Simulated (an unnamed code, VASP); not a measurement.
# Cross-check of WS2 (2H-WS2 bilayer, 3R (AB)) between VASP and the unnamed code, part 2 of 2

One calculation is typed for both programs; each brings its own data sets. How far apart do they land? Of the first pair: The structure shown is the start of the unnamed-code relaxation below; VASP solves that cell, so the two are compared at the walk's first step.

VASP 6.6.1 and the unnamed code.

So far: Starting point; the unnamed code: relaxation, RPBE with D3(BJ); VASP: single point, RPBE with D3(BJ), start cell, pair 1.

## (4) Comparison

Known differences besides the potentials themselves: the unnamed code cuts the interaction across the vacuum, VASP repeats the sheet with a dipole correction (LDIPOL); the data sets hold 52 valence electrons in the unnamed code (on its default PAW (the set named soft_2) files) and 36 in VASP; the cutoff is 420 eV in the unnamed code and 520 eV in VASP; the unnamed code makes its cores anew for this functional, VASP keeps those of its PBE data sets. Total energies have different zeros and are not compared.

Forces (eV/Å; atoms numbered as in POSCAR):

| atom | unnamed code x, y, z | VASP x, y, z |
| --- | --- | --- |
| S1 | 0.000, 0.000, 3.311 | 0.000, 0.000, 3.411 |
| S2 | 0.000, 0.000, -3.142 | 0.000, 0.000, -3.241 |
| S3 | 0.000, 0.000, 3.130 | 0.000, 0.000, 3.229 |
| S4 | 0.000, 0.000, -3.316 | 0.000, 0.000, -3.417 |
| W5 | 0.000, 0.000, 0.070 | 0.000, 0.000, 0.070 |
| W6 | 0.000, 0.000, -0.052 | 0.000, 0.000, -0.052 |

The forces differ by 47 meV/Å r.m.s., which is 3.0 % of the r.m.s. force of 1.568 eV/Å (both taken over all components). Where the cell holds vacuum, a pressure given here is an average over it and none of the material.

## (5) the unnamed code: relaxation, RPBE with D3(BJ)

This run makes the geometry at which the two programs are then compared.

The structure compared here is the end of the unnamed-code relaxation.

This is the run of step 2 again, met here at its other cell.

## (6) VASP: single point, RPBE with D3(BJ), relaxed cell, pair 2

The same cell, functional, mesh and smearing now go to VASP, with its own data sets.

Input file INCAR:

```
SYSTEM = WS2
PREC = Accurate
ENCUT = 520
EDIFF = 1E-06
NELM = 120
ISMEAR = -1
SIGMA = 0.05
LREAL = .FALSE.
ALGO = Normal
GGA = RP
IVDW = 12
NBANDS = 24
LASPH = .TRUE.
LORBIT = 11
LWAVE = .FALSE.
LCHARG = .FALSE.
ISIF = 2
LDIPOL = .TRUE.
IDIPOL = 3
DIPOL = 0.5 0.5 0.32
LVHAR = .TRUE.
GGA_COMPAT = .FALSE.
EFERMI = MIDGAP
NELMDL = -8
KPAR = 2
```

Input file POSCAR:

```
WS2
1.0
    3.0184909647      0.0000000000      0.0000000000
   -1.5092454823      2.6140898565      0.0000000000
    0.0000000000      0.0000000000     43.7024809328
S W
4 2
Direct
    0.3333333333      0.6666666667      0.2197710034
    0.3333333333      0.6666666667      0.2928082416
    0.6666666667      0.3333333333      0.3467116171
    0.6666666667      0.3333333333      0.4198113165
    0.0000000000      0.0000000000      0.2564043548
    0.3333333333      0.6666666667      0.3832339959
```

Input file KPOINTS:

```
Automatic mesh
0
Gamma
12 12 1
0 0 0
```

Potentials, in the order of the species: S and W (PBE family, release 64).

Started as:

```
> mpirun -np 2 vasp_std
```

Numbers of over 12 decimals in the logs are rounded to 6 here.

The log of the run:

```text
[banner, memory and clock lines left out]
running    2 mpi-ranks, on    1 nodes
[...]
[... a notice as in an earlier step ...]

 LDA part: xc-table for (Slater+PW92), standard interpolation
 POSCAR, INCAR and KPOINTS ok, starting setup
[...]
entering main loop
       N       E                     dE             d eps       ncg     rms          rms(c)
DAV:   1     0.310366343627E+03    0.31037E+03   -0.12788E+04   912   0.113E+03
DAV:   2    -0.532314214279E+01   -0.31569E+03   -0.30254E+03  1400   0.232E+02
DAV:   3    -0.449474409918E+02   -0.39624E+02   -0.39245E+02  1184   0.963E+01
DAV:   4    -0.459971482215E+02   -0.10497E+01   -0.10447E+01  1304   0.183E+01
[...]
DAV:  26    -0.436763237315E+02   -0.18113E-04   -0.86198E-07   816   0.263E-03    0.157E-03
DAV:  27    -0.436763276731E+02   -0.39416E-05   -0.11254E-07   680   0.116E-03    0.113E-03
DAV:  28    -0.436763282526E+02   -0.57957E-06   -0.13522E-08   600   0.525E-04
   1 F= -.57713559E+02 E0= -.57713554E+02  d E =-.104800E-04
```

Parts of OUTCAR (step 6):

```text
 Edisp (eV)  -14.03723

  Total      -0.46810    -0.46810    -0.28928    -0.00000     0.00000     0.00000
  in kB      -2.17488    -2.17488    -1.34402    -0.00000     0.00000     0.00000
  external pressure =       -1.90 kB  Pullay stress =        0.00 kB

 POSITION                                       TOTAL-FORCE (eV/Angst)
 -----------------------------------------------------------------------------------
     -0.00000      1.74273      9.60454         0.000000     -0.000000      0.037659
     -0.00000      1.74273     12.79645        -0.000000     -0.000000     -0.028851
      1.50925      0.87136     15.15216         0.000000      0.000000      0.031390
      1.50925      0.87136     18.34680         0.000000     -0.000000     -0.037401
      0.00000      0.00000     11.20551        -0.000000      0.000000     -0.005431
     -0.00000      1.74273     16.74828        -0.000000     -0.000000      0.002634
 -----------------------------------------------------------------------------------
    total drift:                               -0.000000     -0.000000     -0.000283

  FREE ENERGIE OF THE ION-ELECTRON SYSTEM (eV)
  ---------------------------------------------------
  free  energy   TOTEN  =       -57.7135593612 eV

  energy  without entropy=      -57.7135488811  energy(sigma->0) =      -57.71355412

[... 1 part as in an earlier step ...]

[... 2 further parts left out ...]
[key lines of the parts left out:]
E-fermi :  -0.7985
```

## (7) Differences

What differs besides the data sets and the points named for the pairs above, as far as they apply: the data sets hold 52 valence electrons in the unnamed code (on its default PAW (the set named soft_2) files) and 36 in VASP. Total energies have different zeros and are not compared.

Both answers:

| quantity | unnamed code | VASP | difference |
| --- | --- | --- | --- |
| gap on the k mesh (eV) | 0.777 | 0.804 | -0.027 |

The largest component of a force difference here is 38 meV/Å. A gap on the mesh is an upper bound, since the band edges may lie between its points; neither run holds spin-orbit coupling, which can move the band edges of a compound of W. Where the cell holds vacuum, a pressure given here is an average over it and none of the material.

## (8) Other set-ups

Further runs change the set-up of one program: the unnamed code's method, potentials or start, or VASP's data sets, cutoff or form of LDA. The table gives the unnamed code less VASP for each quantity, since a change that brings one quantity closer may part another.

| run | r.m.s. force difference (meV/Å) | gap on the k mesh (eV) |
| --- | --- | --- |
| as above | 16 | -0.027 |
| VASP with the data sets S and W_sv and a cutoff of 400 eV | 5.2 | -0.026 |

## (9) Summary of results

- r.m.s. force difference (single point, RPBE with D3(BJ), start cell, pair 1): 3.0 % of the r.m.s. force
- r.m.s. force difference (single point, RPBE with D3(BJ), relaxed cell, pair 2): 16 meV/Å

The r.m.s. force difference is 16 meV/Å (single point, RPBE with D3(BJ), relaxed cell, pair 2), beyond the 12 meV/Å picked in this series as the mark of a large difference. The data sets hold unlike numbers of valence electrons (52 in the unnamed code and 36 in VASP), so part of the differences may come from the potentials. Single point, RPBE with D3(BJ), relaxed cell, pair 2, VASP with the data sets S and W_sv and a cutoff of 400 eV: r.m.s. force difference goes from 16 to 5.2 meV/Å. Such differences can come from data sets, numerical settings and the points named under the comparisons, not from the functional's error against experiment.

[Lines on the potential files, build, host, timing and source positions are cut from VASP's logs without a mark.]

[Logs are printed without paths, hosts, clocks, repeated set-up lines and the standing remarks that a program may print on its own settings, such as how far it seeks lower states.]

[Hosts, paths, dates, database ids (printed as entryN), source tags and the programs' standing remarks are cut or masked in the printed files.]

[VASP runs that did not converge can be left out without a line of their own.]
